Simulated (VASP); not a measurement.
Energy against volume of EuO (rock salt). Calculation: rev-vdW-DF2, VASP's PBE PAW potentials (set 64) (plane waves; VASP). Settings: 520 eV cut-off, 9×9×9 Γ-centred mesh, Gaussian smearing of 0.050 eV, potentials Eu_2 O.

The 4f electrons are frozen in the core of the lanthanide potential, so 4f levels, which can set the real gap, and their magnetism are missing.

| V (Å³/atom) | E (eV/atom) |
|---|---|
| 14.143 | -4.97840 |
| 14.595 | -4.99636 |
| 15.046 | -5.00213 |
| 15.497 | -4.99758 |

Q: Fit these four points and predict the energy of the run at 15.949 Å³/atom.

A: A cubic in V^(−2/3), the third-order Birch-Murnaghan form, passes through the four points with V0 = 15.06 Å³/atom and B0 = 122 GPa, and gives -4.9842 eV/atom there. The run gave -4.9844 eV/atom, -0.2 meV/atom from the fit; all five points give B0 = 121 GPa.

The compound is EuO in the rock salt structure. It was relaxed first, which changed the volume by -11 %.
